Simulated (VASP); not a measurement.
```
CELL_PARAMETERS angstrom
      0.00000     3.22615     3.22615
      3.22615     0.00000     3.22615
      3.22615     3.22615     0.00000
ATOMIC_POSITIONS crystal
  Mg 0.25000 0.25000 0.25000
  Mg 0.75000 0.75000 0.75000
  Si 0.00000 0.00000 0.00000
```

These are r2SCAN meta-GGA, VASP's PBE PAW potentials (set 64) (plane waves; VASP) values and carry that method's errors. Settings: 520 eV cut-off, 6×6×6 Γ-centred mesh, Gaussian smearing of 0.050 eV, potentials Mg Si.

Task: The job: Mg₂Si (antifluorite), 3 atoms, r2SCAN, static run, 520 eV, 6×6×6 Γ-centred mesh. Roughly how much core time does it take on a busy server core?

Result: About 2 core-minutes (one run on a shared machine, a rough figure). It had 16 irreducible k-points, 8 bands, up to 1821 plane waves and 20 electronic steps.

The compound is Mg2Si in the antifluorite structure. This cell is one point of a volume scan, at 1.06 of the reference volume.
